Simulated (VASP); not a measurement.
Here is a VASP 6.6.1 calculation.

File INCAR:

```
SYSTEM = Cu2Te3
PREC     = Accurate       ! precision mode
ENCUT    = 520            ! plane-wave cutoff, eV
EDIFF    = 1E-6           ! SCF threshold, eV
ISMEAR   = 0              ! smearing method
SIGMA    = 0.1            ! smearing width, eV
LREAL    = .False.        ! projectors in reciprocal space
LASPH    = .True.         ! aspherical terms in the spheres
NELM     = 100            ! most SCF steps
ALGO     = Fast           ! electronic algorithm
ISIF     = 2              ! what is computed and relaxed
LWAVE    = .False.        ! write WAVECAR
LCHARG   = .False.        ! write CHGCAR
GGA      = PE             ! functional
NBANDS   = 51             ! bands
```

The input KPOINTS:

```
Automatic mesh
0
Gamma
  6 6 6
  0 0 0
```

File POSCAR:

```
Cu2Te3
1.0
    6.4769666511      0.0000000000      0.0000000000
    0.0000000000      6.4769666511      0.0000000000
    0.0000000000      0.0000000000      6.4769666511
Cu Te
4 6
Direct
    0.2500000000      0.2500000000      0.2500000000
    0.2500000000      0.7500000000      0.7500000000
    0.7500000000      0.7500000000      0.2500000000
    0.7500000000      0.2500000000      0.7500000000
    0.0000000000      0.5000000000      0.5000000000
    0.0000000000      0.5000000000      0.0000000000
    0.5000000000      0.0000000000      0.5000000000
    0.0000000000      0.0000000000      0.5000000000
    0.5000000000      0.0000000000      0.0000000000
    0.5000000000      0.5000000000      0.0000000000
```

Potentials or basis: VASP PAW PBE potentials, release 64 (Cu, Te).

Run with:

```bash
$ cat potpaw_PBE.64/Cu/POTCAR potpaw_PBE.64/Te/POTCAR > POTCAR
$ mpirun -np 1 vasp_std > vasp.out
```

Problem. What does it give for the pressure?

Solution. -0.2 GPa.

Problem. What does it give for the band gap on the k mesh?

Solution. None (metal or under the smearing width).

Spin-orbit coupling is left out, which matters for the levels of Te.

The PBE single point behind this (10 atoms in its input) took 5.7 min of wall time on one MPI rank of Intel Xeon Platinum 8259CL (Skylake/Cascade Lake). The host was shared with other jobs, which can slow a run.
